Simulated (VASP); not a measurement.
VASP runs on TiAl (L1_0) share one base input (PBE GGA, plane waves, VASP's PBE PAW potentials (set 64)) and change the settings named in each case.

### POSCAR
```
TiAl
1.0
  2.8293100000   0.0000000000   0.0000000000
  0.0000000000   2.7842810000   0.0000000000
  0.0000000000   0.0000000000   3.9676390000
Ti Al
1 1
direct
  0.0000000000   0.0000000000   0.0000000000
  0.5242410000   0.5000000000   0.5000000000
```

**INCAR**
```
SYSTEM = TiAl
PREC = Accurate
ENCUT = 400
EDIFF = 1E-6
NELM = 100
ALGO = Normal
LREAL = .FALSE.
LASPH = .TRUE.
ISMEAR = 1
SIGMA = 0.1
GGA = PE
LMAXMIX = 4
LWAVE = .FALSE.
LCHARG = .FALSE.
ISIF = 2
```

**KPOINTS**
```
Automatic mesh
0
Gamma
12 12 8
0 0 0
```

POTCAR, in this order: Ti_sv Al (PBE.64 set). Program: vasp_std.

```json
[
 {"change": "base run", "E(σ→0) (eV/atom)": "-6.1782", "largest force (eV/Å)": "0.349", "−TS (eV)": "0.0007"},
 {"change": "ISMEAR = 0, NELECT = 14.5, SIGMA = 0.05", "E(σ→0) (eV/atom)": "-8.3166", "largest force (eV/Å)": "0.370", "−TS (eV)": "-0.0038"},
 {"change": "ISMEAR = 0, NELECT = 14.9, SIGMA = 0.05", "E(σ→0) (eV/atom)": "-6.6114", "largest force (eV/Å)": "0.354", "−TS (eV)": "-0.0024"},
 {"change": "ISMEAR = 0, NELECT = 14.98, SIGMA = 0.05", "E(σ→0) (eV/atom)": "…", "largest force (eV/Å)": "…", "−TS (eV)": "…"},
 {"change": "ISMEAR = 0, NELECT = 15.02, SIGMA = 0.05", "E(σ→0) (eV/atom)": "-6.0911", "largest force (eV/Å)": "0.348", "−TS (eV)": "-0.0017"},
 {"change": "ISMEAR = 0, NELECT = 15.1, SIGMA = 0.05", "E(σ→0) (eV/atom)": "…", "largest force (eV/Å)": "…", "−TS (eV)": "…"},
 {"change": "ISMEAR = 0, NELECT = 15.5, SIGMA = 0.05", "E(σ→0) (eV/atom)": "-3.9501", "largest force (eV/Å)": "0.307", "−TS (eV)": "-0.0024"}
]
```

Problem. Fill in the missing entries.

Solution. 
- ISMEAR = 0, NELECT = 14.98, SIGMA = 0.05, E(σ→0) (eV/atom): -6.2651
- ISMEAR = 0, NELECT = 14.98, SIGMA = 0.05, largest force (eV/Å): 0.350
- ISMEAR = 0, NELECT = 14.98, SIGMA = 0.05, −TS (eV): -0.0020
- ISMEAR = 0, NELECT = 15.1, SIGMA = 0.05, E(σ→0) (eV/atom): -5.7408
- ISMEAR = 0, NELECT = 15.1, SIGMA = 0.05, largest force (eV/Å): 0.343
- ISMEAR = 0, NELECT = 15.1, SIGMA = 0.05, −TS (eV): -0.0016

Charged cells carry a uniform compensating background. Their energies count added or removed electrons from the cell's average potential, an arbitrary zero, so the steep change with NELECT doesn't show which charge is more stable.

Left out are runs that ran out of time, are held back, or changed the cell or the kind of run, fixed moments of cells without a moment, rows past the twelfth, gaps on odd meshes, pressures of charged cells and columns that move by less than the noise.

The compound is TiAl in the L1_0 structure. The cell was not relaxed at this level, it is distorted from the ideal structure. The neutral cell's electron count is odd and the run is not spin-polarised, which forces a metal.
